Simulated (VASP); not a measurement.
# YbCu4Au: structure and properties in VASP, part 11 of 12

Wanted: the relaxed cell of YbCu4Au and its properties. Left out of this account: 1 further run (vcrelax: its energy ran away). The start is a computed cell from the Materials Project.

VASP 6.6.1, plane waves and PAW; the level of theory is named at each step.

Still holding for the runs below: A U on the itinerant d states of such a compound is hard to justify; it moves the bands at the Fermi level.

Still holding for the runs below: This run allows spin, but its moments start at zero, where symmetry between the spins tends to hold them. Its electron count is odd, so without a moment it is a metal by construction. Spin-orbit coupling is off here; with elements this heavy it splits and shifts levels by tenths of an eV or more. DFT+U on an f shell has many metastable occupations, and no search among them was made.

So far. Step 10 (Density of states (LDA + U)): The finer mesh and the other smearing move the Fermi level by -0.05 eV from the 6×6×6 run, a small shift, which tests the Fermi level alone. Of the states within 0.3 eV of the Fermi level, the largest shares in the PAW spheres are Cu d 17 %, Cu p 15 % and Yb f 12 %. The rest lies in smaller channels or between the spheres. Step 11 (Vibrations at Γ (LDA + U)): The three acoustic modes lie within 0.2 cm⁻¹ of zero, and all others are real.

## Step 12: Independent-particle dielectric function (LDA + U)

Level of this step: LDA, DFT+U (Cu d 4 eV, Yb f 5 eV), zero-moment start; plane waves and PAW (Yb, Cu, Au) (VASP).

LOPTICS sums transitions from filled to empty bands. NBANDS is raised for it.

Contents of INCAR:

```
SYSTEM = YbCu4Au
PREC = Accurate
ENCUT = 450
EDIFF = 1E-06
NELM = 150
ISMEAR = 1
SIGMA = 0.2
LREAL = .FALSE.
ALGO = Normal
GGA = CA
NBANDS = 87
ISPIN = 2
MAGMOM = -0 -0 -0 -0 -0 0
LDAU = .TRUE.
LDAUTYPE = 2
LDAUL = 3 2 -1
LDAUU = 5 4 0
LDAUJ = 0 0 0
LDAUPRINT = 1
LASPH = .TRUE.
LMAXMIX = 6
AMIX = 0.2
BMIX = 1E-04
AMIX_MAG = 0.8
BMIX_MAG = 1E-04
LORBIT = 11
LWAVE = .FALSE.
LCHARG = .FALSE.
KPAR = 8
LOPTICS = .TRUE.
NEDOS = 1500
CSHIFT = 0.1
```

Contents of POSCAR:

```
YbCu4Au
1.0
    0.0000000000      3.4508914945      3.4508914945
    3.4508914945      0.0000000000      3.4508914945
    3.4508914945      3.4508914945      0.0000000000
Yb Cu Au
1 4 1
Direct
    0.0000000000      0.0000000000      0.0000000000
    0.3755519436      0.3755519436      0.3755519436
    0.8733441692      0.3755519436      0.3755519436
    0.3755519436      0.3755519436      0.8733441692
    0.3755519436      0.8733441692      0.3755519436
    0.7500000000      0.7500000000      0.7500000000
```

Contents of KPOINTS:

```
Automatic mesh
0
Gamma
8 8 8
0 0 0
```

Potentials, in the order of the species: Yb, Cu and Au (PBE family, release 64).

The run is started by

```sh
$ mpirun -np 8 vasp_std
```

Output:

```text
[... set-up lines as in an earlier step ...]
 entering main loop
       N       E                     dE             d eps       ncg     rms          rms(c)
DAV:   1     0.757510648278E+03    0.75751E+03   -0.20283E+04 17088   0.464E+03
DAV:   2     0.177449669886E+03   -0.58006E+03   -0.47237E+03 12610   0.718E+02
DAV:   3    -0.420030596422E+01   -0.18165E+03   -0.16564E+03 10886   0.184E+02
DAV:   4    -0.246496420452E+02   -0.20449E+02   -0.19922E+02 11564   0.667E+01
DAV:   5    -0.279909181329E+02   -0.33413E+01   -0.33161E+01 18096   0.200E+01    0.545E+01
DAV:   6    -0.240984550965E+02    0.38925E+01   -0.71637E+00 19099   0.240E+02    0.378E+01
DAV:   7    -0.251920890480E+02   -0.10936E+01   -0.37952E+01 15153   0.986E+01    0.275E+01
DAV:   8    -0.244001395667E+02    0.79195E+00   -0.15250E+00 17260   0.495E+01    0.187E+01
DAV:   9    -0.230130587832E+02    0.13871E+01   -0.18198E+00 15496   0.174E+02    0.863E+00
DAV:  10    -0.230530432286E+02   -0.39984E-01   -0.75793E-01 15571   0.485E+00    0.566E+00
DAV:  11    -0.230542393337E+02   -0.11961E-02   -0.54140E-02 16648   0.110E+00    0.438E+00
DAV:  12    -0.231274381351E+02   -0.73199E-01   -0.55371E-01 15645   0.176E+01    0.478E+00
DAV:  13    -0.230403184511E+02    0.87120E-01   -0.71762E-01 15521   0.853E+00    0.926E-01
DAV:  14    -0.230367978995E+02    0.35206E-02   -0.29390E-02 15560   0.366E+00    0.545E-01
DAV:  15    -0.230365669525E+02    0.23095E-03   -0.40042E-03 16368   0.731E-01    0.197E-01
DAV:  16    -0.230369786573E+02   -0.41170E-03   -0.67570E-04 18408   0.483E-01    0.340E-01
DAV:  17    -0.230368152065E+02    0.16345E-03   -0.13017E-04 18603   0.237E-01    0.285E-01
DAV:  18    -0.230365674193E+02    0.24779E-03   -0.48731E-04 16464   0.762E-01    0.383E-01
DAV:  19    -0.230365504392E+02    0.16980E-04   -0.44150E-04 17309   0.516E-01    0.254E-01
DAV:  20    -0.230365600333E+02   -0.95940E-05   -0.10349E-04 14029   0.351E-02    0.197E-01
DAV:  21    -0.230365495866E+02    0.10447E-04   -0.81495E-06 13025   0.841E-02    0.166E-01
DAV:  22    -0.230365511178E+02   -0.15313E-05   -0.18461E-06 12100   0.100E-02    0.163E-01
DAV:  23    -0.230365635846E+02   -0.12467E-04   -0.36543E-06  8954   0.496E-02    0.189E-01
DAV:  24    -0.230365465054E+02    0.17079E-04   -0.63158E-06 10638   0.841E-02    0.185E-01
DAV:  25    -0.230365407196E+02    0.57858E-05   -0.28691E-06 11794   0.471E-02    0.343E-01
DAV:  26    -0.230365437877E+02   -0.30681E-05   -0.62153E-06 14326   0.235E-02    0.556E-01
DAV:  27    -0.230365435982E+02    0.18957E-06   -0.35255E-07  8138   0.349E-03
   1 F= -.23036544E+02 E0= -.23034743E+02  d E =-.540327E-02  mag=     0.0000
 optical routines
 imaginary and real dielectric function
 recalculating local potential from charge density
 direction            1
 direction            2
 direction            3
```

Wall time 57 s (8 MPI ranks of Intel Xeon 6975P-C (Granite Rapids), shared host); peak memory 6 GiB.

OUTCAR, selected parts (step 12):

```text
   k-points           NKPTS =     29   k-points in BZ     NKDIM =     29   number of bands    NBANDS=     87

   NELECT =      79.0000    total number of electrons

atom =   1  type =  1  l = 3

 onsite density matrix

spin component  1

  0.9807 -0.0000  0.0007  0.0000 -0.0000 -0.0000 -0.0000
 -0.0000  0.9829  0.0000 -0.0000  0.0000 -0.0000  0.0000
  0.0007  0.0000  0.9804 -0.0000 -0.0000  0.0000  0.0000
  0.0000 -0.0000 -0.0000  0.9813  0.0000  0.0000  0.0000
 -0.0000  0.0000 -0.0000  0.0000  0.9804  0.0000 -0.0007
 -0.0000 -0.0000  0.0000  0.0000  0.0000  0.9799  0.0000
 -0.0000  0.0000  0.0000  0.0000 -0.0007  0.0000  0.9807

spin component  2

 occupancies and eigenvectors

  o =  0.9799  v =  0.0000  0.0000  0.0000  0.0000  0.0000  0.0000  0.0000  0.0000  0.0000 -0.0000  0.0000 -0.7906 -0.0024 -0.6124      0.0000  0.0000  0.0000  0.0000  0.0000  0.0000  0.0000  0.0000  0.0000  0.0000  0.0000  0.0000  0.0000  0.0000
  o =  0.9799  v =  0.0000  0.0000  0.0000  0.0000  0.0000  0.0000  0.0000  0.6124  0.0000 -0.7906 -0.0000  0.0000  0.0000  0.0000      0.0000  0.0000  0.0000  0.0000  0.0000  0.0000  0.0000  0.0000  0.0000  0.0000  0.0000  0.0000  0.0000  0.0000
  o =  0.9799  v =  0.0000  0.0000  0.0000  0.0000  0.0000  0.0000  0.0000  0.0000  0.0000  0.0000 -0.0000 -0.0019  1.0000 -0.0015      0.0000  0.0000  0.0000  0.0000  0.0000  0.0000  0.0000  0.0000  0.0000  0.0000  0.0000  0.0000  0.0000  0.0000
  o =  0.9799  v =  0.0000  0.0000 -0.0000  0.0000 -0.7906 -0.0043 -0.6124  0.0000  0.0000  0.0000  0.0000  0.0000  0.0000  0.0000      0.0000  0.0000  0.0000  0.0000  0.0000  0.0000  0.0000  0.0000  0.0000  0.0000  0.0000  0.0000  0.0000  0.0000
  o =  0.9799  v =  0.6124  0.0000 -0.7906 -0.0000  0.0000  0.0000  0.0000  0.0000  0.0000  0.0000  0.0000  0.0000  0.0000  0.0000      0.0000  0.0000  0.0000  0.0000  0.0000  0.0000  0.0000  0.0000  0.0000  0.0000  0.0000  0.0000  0.0000  0.0000
  o =  0.9799  v =  0.0000 -0.0000  0.0000 -0.0000 -0.0034  1.0000 -0.0026  0.0000  0.0000  0.0000  0.0000  0.0000  0.0000  0.0000      0.0000  0.0000  0.0000  0.0000  0.0000  0.0000  0.0000  0.0000  0.0000  0.0000  0.0000  0.0000  0.0000  0.0000
  o =  0.9813  v =  0.0000  0.0000 -0.0000  1.0000  0.0038  0.0000 -0.0049  0.0000  0.0000  0.0000  0.0000  0.0000  0.0000  0.0000      0.0000  0.0000  0.0000  0.0000  0.0000  0.0000  0.0000  0.0000  0.0000  0.0000  0.0000  0.0000  0.0000  0.0000
  o =  0.9813  v =  0.0000 -0.0000  0.0000  0.0063 -0.6124 -0.0000  0.7906  0.0000  0.0000  0.0000  0.0000  0.0000  0.0000  0.0000      0.0000  0.0000  0.0000  0.0000  0.0000  0.0000  0.0000  0.0000  0.0000  0.0000  0.0000  0.0000  0.0000  0.0000
  o =  0.9813  v = -0.7906  0.0000 -0.6124 -0.0000  0.0000  0.0000  0.0000  0.0000  0.0000  0.0000  0.0000  0.0000  0.0000  0.0000      0.0000  0.0000  0.0000  0.0000  0.0000  0.0000  0.0000  0.0000  0.0000  0.0000  0.0000  0.0000  0.0000  0.0000
  o =  0.9813  v =  0.0000  0.0000  0.0000  0.0000  0.0000  0.0000  0.0000  0.0000 -0.0000 -0.0000  1.0000 -0.0024  0.0000  0.0031      0.0000  0.0000  0.0000  0.0000  0.0000  0.0000  0.0000  0.0000  0.0000  0.0000  0.0000  0.0000  0.0000  0.0000
  o =  0.9813  v =  0.0000  0.0000  0.0000  0.0000  0.0000  0.0000  0.0000  0.0000  0.0000  0.0000 -0.0039 -0.6124 -0.0000  0.7906      0.0000  0.0000  0.0000  0.0000  0.0000  0.0000  0.0000  0.0000  0.0000  0.0000  0.0000  0.0000  0.0000  0.0000
  o =  0.9813  v =  0.0000  0.0000  0.0000  0.0000  0.0000  0.0000  0.0000 -0.7906  0.0000 -0.6124 -0.0000  0.0000  0.0000  0.0000      0.0000  0.0000  0.0000  0.0000  0.0000  0.0000  0.0000  0.0000  0.0000  0.0000  0.0000  0.0000  0.0000  0.0000
  o =  0.9829  v =  0.0000 -1.0000 -0.0000  0.0000  0.0000 -0.0000 -0.0000  0.0000  0.0000  0.0000  0.0000  0.0000  0.0000  0.0000      0.0000  0.0000  0.0000  0.0000  0.0000  0.0000  0.0000  0.0000  0.0000  0.0000  0.0000  0.0000  0.0000  0.0000
[...]
o =  0.9290  v =  0.4493 -0.6584  0.3783 -0.2091 -0.4217  0.0000  0.0000  0.0000  0.0000  0.0000      0.0000  0.0000  0.0000  0.0000  0.0000  0.0000  0.0000  0.0000  0.0000  0.0000
  o =  0.9290  v =  0.0000  0.0000  0.0000  0.0000  0.0000 -0.5479 -0.0643 -0.4613 -0.6122 -0.3289      0.0000  0.0000  0.0000  0.0000  0.0000  0.0000  0.0000  0.0000  0.0000  0.0000
  o =  0.9290  v =  0.0000  0.0000  0.0000  0.0000  0.0000  0.3906 -0.6698  0.3289 -0.2792 -0.4613      0.0000  0.0000  0.0000  0.0000  0.0000  0.0000  0.0000  0.0000  0.0000  0.0000
  o =  0.9358  v =  0.5774  0.5774 -0.0000 -0.5774  0.0000  0.0000  0.0000  0.0000  0.0000  0.0000      0.0000  0.0000  0.0000  0.0000  0.0000  0.0000  0.0000  0.0000  0.0000  0.0000
  o =  0.9358  v =  0.0000  0.0000  0.0000  0.0000  0.0000 -0.5774 -0.5774  0.0000  0.5774 -0.0000      0.0000  0.0000  0.0000  0.0000  0.0000  0.0000  0.0000  0.0000  0.0000  0.0000
  o =  0.9397  v = -0.4423  0.1038  0.7879 -0.3385  0.2414  0.0000  0.0000  0.0000  0.0000  0.0000      0.0000  0.0000  0.0000  0.0000  0.0000  0.0000  0.0000  0.0000  0.0000  0.0000
  o =  0.9397  v =  0.1355 -0.4507 -0.2414 -0.3153  0.7879  0.0000  0.0000  0.0000  0.0000  0.0000      0.0000  0.0000  0.0000  0.0000  0.0000  0.0000  0.0000  0.0000  0.0000  0.0000
  o =  0.9397  v =  0.0000  0.0000  0.0000  0.0000  0.0000  0.4625 -0.2313 -0.8241  0.2313 -0.0000      0.0000  0.0000  0.0000  0.0000  0.0000  0.0000  0.0000  0.0000  0.0000  0.0000
  o =  0.9397  v =  0.0000  0.0000  0.0000  0.0000  0.0000  0.0000 -0.4006 -0.0000 -0.4006  0.8241      0.0000  0.0000  0.0000  0.0000  0.0000  0.0000  0.0000  0.0000  0.0000  0.0000

 E-fermi :   6.8869

 spin component 1
 k-point     1 :       0.0000    0.0000    0.0000
  band No.  band energies     occupation
    ...
     36       6.0463      1.00000
     37       6.0463      1.00000
     38       6.8281      0.73719
     39       6.8281      0.73719
     40       6.8281      0.73719
     41       7.0197      0.05337
     42       9.6256     -0.00000
     43       9.6256     -0.00000
     44      10.1248     -0.00000
     45      11.7307      0.00000
    ...

 k-point     2 :       0.1250    0.0000    0.0000
  band No.  band energies     occupation
    ...
     36       6.0492      1.00000
     37       6.0492      1.00000
     38       6.1779      1.00000
     39       6.8738      0.55516
     40       6.8738      0.55516
     41       7.4095     -0.00069
     42       9.5329     -0.00000
     43       9.5329     -0.00000
     44      10.4410     -0.00000
     45      11.9787      0.00000
    ...

  Total        0.0067261      0.0067261      0.0067261      0.0000000      0.0000000     -0.0000000
  in kB        0.1311136      0.1311136      0.1311136      0.0000000      0.0000000     -0.0000000
  external PRESSURE =       0.1311136 kB  Pullay stress =       0.0000000 kB

 POSITION                                       TOTAL-FORCE (eV/Angst)
 -----------------------------------------------------------------------------------
      0.00000      0.00000      0.00000        -0.000000     -0.000000     -0.000000
      2.59198      2.59198      2.59198         0.016510      0.016510      0.016510
      2.59198      4.30980      4.30980         0.016510     -0.016510     -0.016510
      4.30980      4.30980      2.59198        -0.016510     -0.016510      0.016510
      4.30980      2.59198      4.30980        -0.016510      0.016510     -0.016510
      5.17634      5.17634      5.17634        -0.000000      0.000000     -0.000000
 -----------------------------------------------------------------------------------
    total drift:                                0.000001      0.000001      0.000002

  FREE ENERGIE OF THE ION-ELECTRON SYSTEM (eV)
  ---------------------------------------------------
  free  energy   TOTEN  =       -23.0365435982 eV

  energy  without entropy=      -23.0311403252  energy(sigma->0) =      -23.03474251

 plasma frequency squared (from intraband transitions) (eV^2)
  --------------------------------------------------------------------------------------
       3.682       0.000       0.000
       0.000       3.682       0.000
       0.000       0.000       3.682

 magnetization (x)
# of ion       s       p       d       f       tot
--------------------------------------------------
    1        0.000   0.000  -0.000   0.000   0.000
    2        0.000   0.000  -0.000   0.000  -0.000
    3        0.000   0.000  -0.000   0.000  -0.000
    4        0.000   0.000  -0.000   0.000  -0.000
    5        0.000   0.000  -0.000   0.000  -0.000
    6       -0.000   0.000   0.000   0.000   0.000
--------------------------------------------------
tot         -0.000   0.000  -0.000   0.000   0.000

[... 7 parts as in an earlier step ...]

[... 13 further parts left out ...]
```

These are independent-particle spectra without excitons or local fields, and fine structure depends on the mesh and on CSHIFT. The intraband (Drude) part is not in this spectrum.

This step gave:

```
SCF cycles              : 27
bands                   : 87
free energy (TOTEN)     : -23.04 eV
energy at zero smearing : -23.03 eV
Fermi energy            : 6.887 eV
pressure                : 0.01311 GPa
```

The imaginary dielectric function, xx has structure finer than the step of the table below, so its rows give means over 1 eV, whole bins alone (the curve runs from 0 to 24.9 eV). Peaks (eV: height): 0.2: 664.

Table of imaginary dielectric function, xx by photon energy; means over each step:

| photon energy (eV) | imaginary dielectric function, xx |
| --- | --- |
| 1 | 45.0 |
| 2 | 13.4 |
| 3 | 9.08 |
| 4 | 8.06 |
| 5 | 5.64 |
| 6 | 5.00 |
| 7 | 3.98 |
| 8 | 3.47 |
| 9 | 2.42 |
| 10 | 1.70 |
| 11 | 1.46 |
| 12 | 1.66 |
| 13 | 1.90 |
| 14 | 1.78 |
| 15 | 1.57 |
| 16 | 1.29 |
| 17 | 1.22 |
| 18 | 1.08 |
| 19 | 1.01 |
| 20 | 1.000 |
| 21 | 0.931 |
| 22 | 0.850 |
| 23 | 0.987 |
| 24 | 0.776 |

Table of real dielectric function, xx by photon energy:

| photon energy (eV) | real dielectric function, xx |
| --- | --- |
| 0 | 927 |
| 1 | -31.7 |
| 2 | -8.84 |
| 3 | -0.417 |
| 4 | -1.91 |
| 5 | -1.02 |
| 6 | -0.482 |
| 7 | -1.12 |
| 8 | -0.629 |
| 9 | -1.15 |
| 10 | -0.262 |
| 11 | 0.124 |
| 12 | 0.593 |
| 13 | 0.717 |
| 14 | 0.239 |
| 15 | 0.191 |
| 16 | 0.232 |
| 17 | 0.348 |
| 18 | 0.427 |
| 19 | 0.524 |
| 20 | 0.557 |
| 21 | 0.569 |
| 22 | 0.717 |
| 23 | 0.564 |
| 24 | 0.720 |

(Part 11 of 12 ends here.)

[Lines on the potential files, build, host, timing and source positions are cut from VASP's logs without a mark.]

[Logs are printed without paths, hosts, clocks, repeated set-up lines and the standing remarks that a program may print on its own settings, such as how far it seeks lower states.]

[Hosts, paths, dates, database ids (printed as entryN), source tags and the programs' standing remarks are cut or masked in the printed files.]

[A measured line is paired with the nearest computed mode of its activity, which favours agreement.]

[In band tables of VASP the shares of atoms and orbitals are scaled to a sum of 1 inside the atoms' spheres.]
